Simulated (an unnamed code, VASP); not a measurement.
# Cross-check of GaP (GaP (110), 5 units) between VASP and the unnamed code

One calculation is typed for both programs; each brings its own data sets. How far apart do they land? The cell is taken from a series of runs on this material, whose earlier steps may have relaxed, scaled, displaced or heated it; both programs get it as it stands.

Program: the unnamed code. Level of theory: plane waves, with VASP 6.6.1 beside it; PBE. Results are calculated unless marked as measured.

### Step 1. The starting structure

The cell holds 10 atoms: 5 Ga and 5 P. Cell: a = 3.854 Å, b = 5.450 Å, c = 25.707 Å, α = 90.0°, β = 90.0°, γ = 90.0°. It derives from GaP (zincblende GaP). Vacuum lies along c.

### Step 2. VASP: single point, PBE, pair 1

A single point takes one fixed geometry, so differences don't come from the geometry; what else differs is listed under the comparison.

Lines of VASP's logs that name or quote its potential files are left out.

INCAR reads:

```
SYSTEM = GaP
PREC = Accurate
ENCUT = 400
EDIFF = 1E-06
NELM = 120
ISMEAR = 0
SIGMA = 0.01
LREAL = .FALSE.
ALGO = Normal
GGA = PE
NBANDS = 55
LORBIT = 11
LWAVE = .FALSE.
LCHARG = .FALSE.
ISIF = 2
LDIPOL = .TRUE.
IDIPOL = 3
DIPOL = 0.5 0.5 0.5
LVHAR = .TRUE.
LASPH = .TRUE.
GGA_COMPAT = .FALSE.
EFERMI = MIDGAP
NELMDL = -8
KPAR = 4
```

POSCAR reads:

```
GaP
1.0
    3.8537319600      0.0000000000      0.0000000000
    0.0000000000      5.4500000000      0.0000000000
    0.0000000000      0.0000000000     25.7074639149
Ga P
5 5
Direct
    0.5000000000      0.5501886976      0.3635895299
    0.0000000000      0.9752252613      0.4210707270
    0.5000000000      0.4808343769      0.4999999994
    0.0000000000      0.9752252613      0.5789292719
    0.5000000000      0.5501886976      0.6364104689
    0.0000000000      0.7619573988      0.3393379472
    0.5000000000      0.2289459024      0.4240515627
    0.0000000000      0.7365311026      0.4999999994
    0.5000000000      0.2289459024      0.5759484361
    0.0000000000      0.7619573988      0.6606620517
```

KPOINTS reads:

```
Automatic mesh
0
Gamma
8 6 1
0 0 0
```

Potentials, in the order of the species: Ga_d and P (PBE family, release 64).

Run with:

```sh
mpirun -np 4 vasp_std
```

Numbers of over 12 decimals in the logs are rounded to 6 here.

What it wrote:

```text
[banner, memory and clock lines left out]
running    4 mpi-ranks, on    1 nodes
 distrk:  each k-point on    1 cores,    4 groups
 distr:  one band on    1 cores,    1 groups

 POSCAR found type information on POSCAR GaP
 POSCAR found :  2 types and      10 ions
 LDA part: xc-table for (Slater+PW92), standard interpolation
 POSCAR, INCAR and KPOINTS ok, starting setup
 FFT: planning ... GRIDC
 FFT: planning ... GRID_SOFT
 FFT: planning ... GRID
 WAVECAR not read
 entering main loop
       N       E                     dE             d eps       ncg     rms          rms(c)
DAV:   1     0.652570681957E+03    0.65257E+03   -0.35534E+04  2424   0.142E+03
DAV:   2     0.432133784398E+02   -0.60936E+03   -0.59196E+03  2682   0.357E+02
DAV:   3    -0.395474491767E+02   -0.82761E+02   -0.80169E+02  2571   0.137E+02
DAV:   4    -0.452843163166E+02   -0.57369E+01   -0.56986E+01  2869   0.361E+01
DAV:   5    -0.454632568156E+02   -0.17894E+00   -0.17864E+00  3212   0.602E+00
DAV:   6    -0.454675136825E+02   -0.42569E-02   -0.42560E-02  3430   0.952E-01
DAV:   7    -0.454676193135E+02   -0.10563E-03   -0.10562E-03  3219   0.137E-01
DAV:   8    -0.454676226697E+02   -0.33562E-05   -0.33562E-05  3438   0.248E-02    0.952E+00
DAV:   9    -0.438296585745E+02    0.16380E+01   -0.32114E+00  3160   0.164E+01    0.582E+00
DAV:  10    -0.436398203247E+02    0.18984E+00   -0.18598E+00  2536   0.645E+00    0.182E+00
DAV:  11    -0.436336629876E+02    0.61573E-02   -0.33258E-01  2930   0.672E+00    0.696E-01
DAV:  12    -0.436347195731E+02   -0.10566E-02   -0.36824E-02  2571   0.283E+00    0.225E-01
DAV:  13    -0.436352432229E+02   -0.52365E-03   -0.82782E-03  2931   0.127E+00    0.126E-01
DAV:  14    -0.436354915225E+02   -0.24830E-03   -0.27955E-03  2537   0.620E-01    0.500E-02
[...]
DAV:  21    -0.436363239421E+02   -0.52958E-04   -0.68980E-06  2054   0.201E-02    0.160E-03
DAV:  22    -0.436363420232E+02   -0.18081E-04   -0.16474E-06  2000   0.641E-03    0.754E-04
DAV:  23    -0.436363529372E+02   -0.10914E-04   -0.11171E-06  1769   0.514E-03    0.540E-04
DAV:  24    -0.436363581377E+02   -0.52005E-05   -0.22499E-07  1769   0.380E-03    0.462E-04
DAV:  25    -0.436363653862E+02   -0.72485E-05   -0.29756E-07  1615   0.360E-03    0.243E-04
DAV:  26    -0.436363684256E+02   -0.30394E-05   -0.93699E-08  1676   0.143E-03    0.153E-04
DAV:  27    -0.436363712672E+02   -0.28416E-05   -0.11229E-07  1630   0.152E-03    0.116E-04
DAV:  28    -0.436363716453E+02   -0.37808E-06   -0.15941E-08  1489   0.947E-04
   1 F= -.43636372E+02 E0= -.43636372E+02  d E =0.000000E+00
```

Hardware: 4 MPI ranks of Intel Xeon 6975P-C (Granite Rapids), shared host.

From OUTCAR (step 2):

```text
ion  position               nearest neighbor table
   1  0.500  0.550  0.364-   6 2.33   6 2.33   7 2.34
   2  0.000  0.975  0.421-   7 2.37   7 2.37   6 2.40   8 2.41
   3  0.500  0.481  0.500-   8 2.38   8 2.38   9 2.39   7 2.39
   4  0.000  0.975  0.579-   9 2.37   9 2.37  10 2.40   8 2.41
   5  0.500  0.550  0.636-  10 2.33  10 2.33   9 2.34
   6  0.000  0.762  0.339-   1 2.33   1 2.33   2 2.40
   7  0.500  0.229  0.424-   1 2.34   2 2.37   2 2.37   3 2.39
   8  0.000  0.737  0.500-   3 2.38   3 2.38   2 2.41   4 2.41
   9  0.500  0.229  0.576-   5 2.34   4 2.37   4 2.37   3 2.39
  10  0.000  0.762  0.661-   5 2.33   5 2.33   4 2.40

  LATTYP: Found a simple orthorhombic cell.
 ALAT       =     3.8537319600
 B/A-ratio  =     1.4142135614
 C/A-ratio  =     6.6707970823

 Subroutine GETGRP returns: Found  4 space group operations
 (whereof  4 operations were pure point group operations)

The static configuration has the point symmetry C_2v.

 Found     20 irreducible k-points:

   k-points           NKPTS =     20   k-points in BZ     NKDIM =     20   number of bands    NBANDS=     55

   dimension x,y,z NGX =    28 NGY =   36 NGZ =  168
   dimension x,y,z NGXF=    56 NGYF=   72 NGZF=  336

   ENCUT  =  400.0 eV  29.40 Ry    5.42 a.u.   6.28  8.89 41.92*2*pi/ulx,y,z

   NELECT =      90.0000    total number of electrons

 k-points in reciprocal lattice and weights: Automatic mesh
   0.00000000  0.00000000  0.00000000       0.021
   0.12500000  0.00000000  0.00000000       0.042
   0.25000000  0.00000000  0.00000000       0.042
   0.37500000  0.00000000  0.00000000       0.042
   0.50000000  0.00000000  0.00000000       0.021
   0.00000000  0.16666667  0.00000000       0.042
   0.12500000  0.16666667  0.00000000       0.083
   0.25000000  0.16666667  0.00000000       0.083
   0.37500000  0.16666667  0.00000000       0.083
[...]
0.37500000  0.50000000  0.00000000       0.042
   0.50000000  0.50000000  0.00000000       0.021

 dipolmoment           0.000000      0.000000      0.000001 electrons x Angstroem

 average (electrostatic) potential at core
       1 -71.7172       2 -71.5200       3 -71.5666       4 -71.5200       5 -71.7172
       6 -89.1747       7 -89.6396       8 -89.5394       9 -89.6396      10 -89.1747

 E-fermi :  -1.0577

 k-point     1 :       0.0000    0.0000    0.0000
  band No.  band energies     occupation
    ...
     41      -2.5325      2.00000
     42      -2.1290      2.00000
     43      -2.0088      2.00000
     44      -1.8861      2.00000
     45      -1.5431      2.00000
     46       0.1462      0.00000
     47       0.2997      0.00000
     48       0.7024      0.00000
     49       0.8501      0.00000
     50       1.2286      0.00000
    ...

 k-point     2 :       0.1250    0.0000    0.0000
  band No.  band energies     occupation
    ...
     41      -3.1588      2.00000
     42      -2.5305      2.00000
     43      -2.4780      2.00000
     44      -2.1055      2.00000
     45      -2.0289      2.00000
     46       0.3836      0.00000
     47       0.9748      0.00000
     48       1.3315      0.00000
     49       1.3372      0.00000
     50       1.5512      0.00000
    ...

 k-point     3 :       0.2500    0.0000    0.0000
  band No.  band energies     occupation
    ...
     41      -3.5031      2.00000
     42      -3.1608      2.00000
     43      -2.9395      2.00000
     44      -2.5041      2.00000
     45      -2.1535      2.00000
     46       0.2584      0.00000
     47       0.6320      0.00000
     48       1.2735      0.00000
     49       1.3869      0.00000
     50       1.3911      0.00000
    ...

  Total       -0.0391424      0.3681609     -0.2722781      0.0000000      0.0000000      0.0000000
  in kB       -0.1161503      1.0924737     -0.8079530      0.0000000      0.0000000      0.0000000
  external PRESSURE =       0.0561235 kB  Pullay stress =       0.0000000 kB

  energy-cutoff  :      400.00
  volume of cell :      539.93
      direct lattice vectors                 reciprocal lattice vectors
     3.853731960  0.000000000  0.000000000     0.259488727  0.000000000  0.000000000
     0.000000000  5.450000000  0.000000000     0.000000000  0.183486239  0.000000000
     0.000000000  0.000000000 25.707463915     0.000000000  0.000000000  0.038899209

 POSITION                                       TOTAL-FORCE (eV/Angst)
 -----------------------------------------------------------------------------------
      1.92687      2.99853      9.34696        -0.000000      0.007537     -0.003536
      0.00000      5.31498     10.82466         0.000000     -0.004371     -0.004499
      1.92687      2.62055     12.85373         0.000000      0.002380      0.000000
      0.00000      5.31498     14.88280         0.000000     -0.004371      0.004499
      1.92687      2.99853     16.36050        -0.000000      0.007537      0.003536
      0.00000      4.15267      8.72352         0.000000     -0.004839      0.003936
      1.92687      1.24776     10.90129         0.000000      0.001005      0.000783
      0.00000      4.01409     12.85373         0.000000     -0.001042      0.000000
      1.92687      1.24776     14.80617         0.000000      0.001005     -0.000783
      0.00000      4.15267     16.98395         0.000000     -0.004839     -0.003936
 -----------------------------------------------------------------------------------
    total drift:                                0.000000      0.002356      0.000095

  FREE ENERGIE OF THE ION-ELECTRON SYSTEM (eV)
  ---------------------------------------------------
  free  energy   TOTEN  =       -43.6363716453 eV

  energy  without entropy=      -43.6363716453  energy(sigma->0) =      -43.63637165

 vacuum level on the upper side and lower side of the slab         3.706         3.706

 total charge
# of ion       s       p       d       tot
------------------------------------------
    1        0.929   0.725   9.990  11.644
    2        0.859   0.809  10.008  11.676
    3        0.862   0.822  10.006  11.690
    4        0.859   0.809  10.008  11.676
    5        0.929   0.725   9.990  11.644
    6        1.071   1.422   0.000   2.493
    7        1.026   1.509   0.000   2.535
    8        1.026   1.497   0.000   2.523
    9        1.026   1.509   0.000   2.535
   10        1.071   1.422   0.000   2.493
--------------------------------------------------
tot          9.660  11.247  50.002  70.910

[... 3 further parts left out ...]
```

The gap is read on the k-mesh alone, so it is an upper bound where the band edges lie off the mesh.

### Step 3. The unnamed code: single point, PBE, pair 1

The unnamed code runs on its default PAW (the set named soft_2) files.

The same cell, functional and mesh now go to the unnamed code, which takes its cutoff from its data sets.

input.yaml reads:

```yaml
crystal:
  lattice:
    - [3.85373196, 0.0, 0.0]
    - [0.0, 5.45, 0.0]
    - [0.0, 0.0, 25.7074639149]
  atoms:
    - { symbol: Ga, position: [0.5, 0.5501887051, 0.3635895299] }
    - { symbol: P, position: [0.0, 0.7619574065, 0.3393379474] }
    - { symbol: Ga, position: [0.0, -0.0247747361, 0.4210707272] }
    - { symbol: P, position: [0.5, 0.2289459059, 0.4240515642] }
    - { symbol: Ga, position: [0.5, 0.4808343769, 0.4999999997] }
    - { symbol: P, position: [0.0, 0.7365311026, 0.5000000011] }
    - { symbol: Ga, position: [0.0, -0.0247747413, 0.5789292721] }
    - { symbol: P, position: [0.5, 0.228945899, 0.5759484376] }
    - { symbol: Ga, position: [0.5, 0.5501886901, 0.6364104689] }
    - { symbol: P, position: [0.0, 0.7619573912, 0.6606620519] }
kpoints:
  mp_grid: { grid: [8, 6, 1] }
hamiltonian:
  xc: pbe
scf:
  occupations: { method: fixed }
  convergence: { dr2_threshold: 1.0e-09 }
efield:
  axis: 3
  dipole_correction: true
  ramp_position: 0.97
  ramp_width: 0.06
output:
  eigenvalues: true
  write_potential: true
  write_density: true
  volumetric_format: npy
```

Run with:

```sh
dft run input.yaml --threads 16 --pin off --max-ram 32768MiB --backend cpu --events-out ev --progress --plain --runs-dir out
```

What it wrote:

```text
Engine: dft, aarch64-unknown-linux-gnu
Pseudopotentials: kind: paw
Pseudopotential: Ga, paw, valence charge 13, recommended cutoff 420 eV (normal), Ga.paw
Pseudopotential: P, paw, valence charge 5, recommended cutoff 420 eV (normal), P.paw
Functional definition: PBE
  parameter kappa = 0.804
  parameter beta = 0.066725
  exchange = pbe_x(kappa = kappa, mu = beta*pi^2/3)
  correlation = pbe_c(beta = beta)
Crystal: 10 atoms, lattice volume = 539.930 Å³
Basis set: ecut = 420 eV, 10575 PW (Γ)
Bands: 55, of which v1, the nominal top of the filled ones, is band 45 counted from 1 (44 counted from 0)
Symmetry: 2 space group operations
k-points: 20 of 48 (time reversal used)
Non-local potential: Ga, projectors of the file, l = 0: 2, l = 1: 2, l = 2: 3, l = 3: 1
Non-local potential: P, projectors of the file, l = 0: 2, l = 1: 2, l = 2: 2
PAW form: soft (Blöchl's): semilocal exchange-correlation on the pseudo side does not see the compensation charge
PAW one-centre angular grid: Ga, 590 points (default); XC on 64 Gauss nodes
PAW one-centre angular grid: P, 110 points (default); XC on 64 Gauss nodes
Initial density: superposition of atomic densities (neutral atoms: chi_scale 0, normalization atom), corrected by the library's trained network
Initial wavefunctions: pseudopotential atomic-orbital guess
Functional: x = pbe(κ = 0.804, μ = 0.219515), c = pbe(β = 0.066725)
SCF iter   1: F=—  HF=-22695.798584 eV  |F-HF|=—  |Δ(HF+E_count)|=         —  Δρ=1.75e-3  dr2=8.00e-2  ethr=1.77e-3  p=-0.000 e·Å  D=-6.32e-9 V/Å  ΔV_dip=0.00 eV  dr2_dipole=6.77e-14  V_vac-E_F(+/−)=5.18/5.18 eV  ⟨swp⟩=6.2  Hψ=4322  notcnv=0  defer=154
efield: sawtooth ramp at fractional position 0.9700 (set: `efield.ramp_position`, or a place that a band, a saddle search or an elastic batch's reference lends), width 0.0600; the density the first Hamiltonian is built on has a dipole p = -0.000 e·Å; the dipole correction subtracts the counter field D = -6.32e-9 V/Å, which shifts the + side's vacuum level by +0.00 eV against the − side's; the planar-averaged density in the ramp window peaks in size at 4.8e-6 e/Å³
preconditioner: auto → Resta (q_TF=auto, 2.024 Å⁻¹)  ε∞=2.3  [insulator: Δε(μ)=0.937 eV  Ē_g=13.526 eV  n_scr=72 (ndim 8)  ℏωp=15.2 eV  f_vac=0.576  ε∞_Penn≈2.3  vacuum switching on, ρ_ref=1.3e-2 e/Å³]
SCF iter   2: F=—  HF=-22695.788787 eV  |F-HF|=—  |Δ(HF+E_count)|=   9.80e-3  Δρ=1.30e-3  dr2=4.91e-2  ethr=8.89e-5  p=0.000 e·Å  D=3.86e-7 V/Å  ΔV_dip=-0.00 eV  dr2_dipole=3.03e-11  V_vac-E_F(+/−)=5.41/5.41 eV  ⟨swp⟩=4.2  Hψ=2325  notcnv=0  defer=160
density mixer auto → msr1: gapped (density of states about μ 0.08 of a free-electron gas's, 72 screened modes)
SCF iter   3: F=—  HF=-22695.782321 eV  |F-HF|=—  |Δ(HF+E_count)|=   6.47e-3  Δρ=6.14e-4  dr2=2.12e-3  ethr=5.46e-5  p=0.000 e·Å  D=8.44e-7 V/Å  ΔV_dip=-0.00 eV  dr2_dipole=1.87e-10  V_vac-E_F(+/−)=5.28/5.28 eV  ⟨swp⟩=3.2  Hψ=1276  notcnv=0  defer=160
SCF iter   4: F=—  HF=-22695.783210 eV  |F-HF|=—  |Δ(HF+E_count)|=   8.89e-4  Δρ=2.78e-4  dr2=3.11e-4  ethr=2.35e-6  p=0.000 e·Å  D=7.09e-6 V/Å  ΔV_dip=-0.00 eV  dr2_dipole=1.14e-8  V_vac-E_F(+/−)=5.26/5.26 eV  ⟨swp⟩=2.0  Hψ=1968  notcnv=0  defer=160
SCF iter   5: F=—  HF=-22695.783014 eV  |F-HF|=—  |Δ(HF+E_count)|=   1.96e-4  Δρ=8.23e-5  dr2=7.00e-5  ethr=3.45e-7  p=-0.000 e·Å  D=-7.40e-6 V/Å  ΔV_dip=0.00 eV  dr2_dipole=7.11e-9  V_vac-E_F(+/−)=5.25/5.25 eV  ⟨swp⟩=2.0  Hψ=1943  notcnv=0  defer=160
SCF iter   6: F=—  HF=-22695.783021 eV  |F-HF|=—  |Δ(HF+E_count)|=   7.67e-6  Δρ=1.92e-5  dr2=3.70e-6  ethr=7.77e-8  p=0.000 e·Å  D=2.14e-5 V/Å  ΔV_dip=-0.00 eV  dr2_dipole=7.32e-8  V_vac-E_F(+/−)=5.26/5.26 eV  ⟨swp⟩=3.0  Hψ=2075  notcnv=0  defer=159
SCF iter   7: F=—  HF=-22695.782911 eV  |F-HF|=—  |Δ(HF+E_count)|=   1.10e-4  Δρ=7.85e-6  dr2=1.34e-6  ethr=4.11e-9  p=-0.000 e·Å  D=-5.93e-5 V/Å  ΔV_dip=0.00 eV  dr2_dipole=5.52e-7  V_vac-E_F(+/−)=5.26/5.26 eV  ⟨swp⟩=2.0  Hψ=2000  notcnv=0  defer=157
SCF iter   8: F=—  HF=-22695.782911 eV  |F-HF|=—  |Δ(HF+E_count)|=   2.86e-7  Δρ=5.02e-6  dr2=1.58e-6  ethr=1.48e-9  p=0.000 e·Å  D=7.17e-5 V/Å  ΔV_dip=-0.00 eV  dr2_dipole=8.14e-7  V_vac-E_F(+/−)=5.26/5.26 eV  ⟨swp⟩=2.5  Hψ=2001  notcnv=0  defer=157
SCF iter   9: F=—  HF=-22695.782911 eV  |F-HF|=—  |Δ(HF+E_count)|=   1.32e-7  Δρ=2.61e-6  dr2=2.09e-7  ethr=1.48e-9  p=0.000 e·Å  D=2.52e-5 V/Å  ΔV_dip=-0.00 eV  dr2_dipole=1.00e-7  V_vac-E_F(+/−)=5.26/5.26 eV  ⟨swp⟩=1.9  Hψ=1107  notcnv=0  defer=157
SCF iter  10: F=—  HF=-22695.782911 eV  |F-HF|=—  |Δ(HF+E_count)|=   5.84e-9  Δρ=8.53e-7  dr2=1.67e-8  ethr=2.32e-10  p=0.000 e·Å  D=7.01e-6 V/Å  ΔV_dip=-0.00 eV  dr2_dipole=7.26e-9  V_vac-E_F(+/−)=5.26/5.26 eV  ⟨swp⟩=2.1  Hψ=1910  notcnv=0  defer=157
SCF iter  11: F=—  HF=-22695.782911 eV  |F-HF|=—  |Δ(HF+E_count)|=   2.52e-9  Δρ=2.75e-7  dr2=1.16e-9  ethr=1.86e-11  p=0.000 e·Å  D=1.23e-6 V/Å  ΔV_dip=-0.00 eV  dr2_dipole=2.23e-10  V_vac-E_F(+/−)=5.26/5.26 eV  ⟨swp⟩=2.2  Hψ=1363  notcnv=0  defer=157
SCF iter  12: F=-22695.782911 eV  HF=-22695.782911 eV  |F-HF|=5.82e-11  |Δ(HF+E_count)|=  4.95e-10  Δρ=7.13e-8  dr2=4.51e-11  ethr=1.11e-12  p=0.000 e·Å  D=7.18e-8 V/Å  ΔV_dip=-0.00 eV  dr2_dipole=1.31e-12  V_vac-E_F(+/−)=5.26/5.26 eV  ⟨swp⟩=16.1  Hψ=5914  notcnv=0
SCF 1 converged in 12 iterations: F = -22695.782911 eV  dr2 = 4.51e-11
  greatest PAW one-centre occupation: 0.995 electrons in one spin orbital (limit 2), on the Ga atom at site 0 (counted from 0), in its partial waves of l = 2
WARN: The output density's exchange-correlation potential varies sharply where the density is thin. Do not read a vacuum level from v_tot or v_xc, or from such a field of the output density. On a cell that repeats whose density bears no net charge and no dipole along the vacuum's axis use v_es (v_loc + v_h of the components); under efield.dipole_correction with no amplitude use v_es + v_field, which holds any externa [...]
SCF converged after 12 iterations
Free energy (F): -22695.782911 eV
Harris-Foulkes:  -22695.782911 eV  (|F-HF|=5.82e-11)
Internal energy: -22695.782911 eV  (E = F + TS)
E sigma→0 (E₀):  -22695.782911 eV
Fermi energy:    -0.635770 eV
Dipole field:    D = -0.000001 V/Å  (p = -0.000003 e·Å, saw-weighted, corrected)
Work function:   Φ+ = 5.2569 eV   Φ− = 5.2568 eV
Levels:          The Fermi level and band energies are counted from a zero that moves with the ramp; work functions are not
--- Per-component energies (eV) ---
  E_band       = -974.460283
  E_kinetic    = 922.949582
  E_local      = -71998.556175  (includes V_loc(G=0)·N_el)
  E_nonlocal   = 2292.440451
  E_hartree    = 35244.504712
  E_xc         = -649.580063
  E_vxc        = -588.975833  (∫ρ·V_xc dr)
  E_paw        = -12789.573097  (= ΣΔE_a)
  E_vpaw       = -2091.328080  (= ΣTr[D̂ρ^β])
  E_aug_tail   = -0.000521  (compensation charges beyond the density's cutoff)
  E_efield     = 0.000000  (sawtooth field / dipole correction)
  E_vefield    = 0.000000  (∫n·V_field dr)
  E_ewald      = 24282.032199
  E_smearing   = -0.000000  (= −TS)
  E_closure    = 0.000000  (closes the sum)
  Σ components = -22695.782911   (vs F -22695.782911, Δ=0.00e0)
--- Band table (eV; the first three rows and the last of 20) ---
  k-point 0: bands = [... 41 lower, -1.2160, -1.0969, -0.9804, -0.6358, 1.0551, 1.2034, 1.6036, 1.7606, ... 6 higher]
  k-point 1: bands = [... 41 lower, -1.3472, -1.0923, -1.0801, -0.8847, 1.1003, 1.5016, 1.6075, 1.8390, ... 6 higher]
  k-point 2: bands = [... 41 lower, -1.4377, -1.3972, -1.3871, -1.1347, 0.9676, 1.3318, 1.7501, 1.7794, ... 6 higher]
  k-point 19: bands = [... 41 lower, -2.4253, -2.0901, -1.4048, -1.3025, 0.6132, 1.7278, 1.9489, 2.5858, ... 6 higher]
```

The job ended after 6.1 s (16 threads of Arm Neoverse V2, shared host; peak memory 2.5 GiB).

In the SCF lines HF is the Harris–Foulkes energy and dr2 the Hartree energy of the density residual, in eV; the loop may stop once dr2 is under the threshold and the program's other checks hold. Hψ counts applications of the Hamiltonian.

### Step 4. Side by side

Known differences besides the potentials themselves: fixed occupations in the unnamed code, narrow Gaussian smearing in VASP; the cutoff is 420 eV in the unnamed code and 400 eV in VASP. Total energies have different zeros and are not compared.

The two programs side by side:

```
              quantity  unnamed  VASP  difference
gap on the k mesh (eV)   0.972  0.971      +0.001
```

A gap on the mesh is an upper bound, since the band edges may lie between its points. Where the cell holds vacuum, a pressure given here is an average over it and none of the material.

(Part 1 of 2 ends here.)

[Lines on the potential files, build, host, timing and source positions are cut from VASP's logs without a mark.]

[Logs are printed without paths, hosts, clocks, repeated set-up lines and the standing remarks that a program may print on its own settings, such as how far it seeks lower states.]

[Hosts, paths, dates, database ids (printed as entryN), source tags and the programs' standing remarks are cut or masked in the printed files.]

[VASP runs that did not converge can be left out without a line of their own.]
